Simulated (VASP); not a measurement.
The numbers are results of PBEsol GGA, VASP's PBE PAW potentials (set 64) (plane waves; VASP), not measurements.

VASP ran on this input.

POSCAR:
```
PbO2
1
    4.9167670894     0.0000000000     0.0000000000
    0.0000000000     4.9167670894     0.0000000000
    0.0000000000     0.0000000000     3.4054981419
Pb O
2 4
Direct
  0.0000000000   0.0000000000   0.0000000000
  0.5000000000   0.5000000000   0.5000000000
  0.3070328032   0.3070328032   0.0000000000
  0.8070328032   0.1929671968   0.5000000000
  0.1929671968   0.8070328032   0.5000000000
  0.6929671968   0.6929671968   0.0000000000
```

**INCAR**
```
SYSTEM  =  PbO2
PREC  =  Accurate; ENCUT  =  620; LREAL  =  F
LASPH  =  T
EDIFF  =  1E-6; NELM  =  100; ALGO  =  Normal
LMAXMIX  =  4
ISMEAR  =  0; SIGMA  =  0.05
GGA  =  PS
IBRION  =  2; NSW  =  40; ISIF  =  3
EDIFFG  =  -0.02; PSTRESS  =  100
LWAVE  =  F; LCHARG  =  F
```

**KPOINTS**
```
Automatic mesh
0
Gamma
5 5 7
0 0 0
```

POTCAR, in this order: Pb_d O (PBE.64 set). Program: vasp_std.

Energy and stress use the plane-wave basis of the starting cell.

**Question.** Predict the energy per atom (σ→0), volume per atom.

**Answer.** 
```
Item                            Value
---------------------  --------------
energy per atom (σ→0)  -5.653 eV/atom
volume per atom         13.31 Å³/atom
```

**OSZICAR**
```
...
   8 F= -.28934153E+02 E0= -.28934118E+02  d E =-.455200E-03
       N       E                     dE             d eps       ncg     rms          rms(c)
DAV:   1    -0.339205548420E+02   -0.18977E-02   -0.13691E-02  1685   0.108E+00    0.666E-02
DAV:   2    -0.339204896086E+02    0.65233E-04   -0.37460E-04  2296   0.214E-01    0.339E-02
DAV:   3    -0.339204604262E+02    0.29182E-04   -0.53271E-05  2154   0.118E-01    0.783E-03
DAV:   4    -0.339204591294E+02    0.12967E-05   -0.95248E-06  2188   0.274E-02    0.234E-03
DAV:   5    -0.339204588931E+02    0.23633E-06   -0.22173E-07   821   0.786E-03
   9 F= -.28934173E+02 E0= -.28934138E+02  d E =-.475555E-03
```

The compound is PbO2 in the rutile structure. This run relaxes it under an external pressure of 10 GPa. Symmetry was kept, so distortions that lower it aren't found.
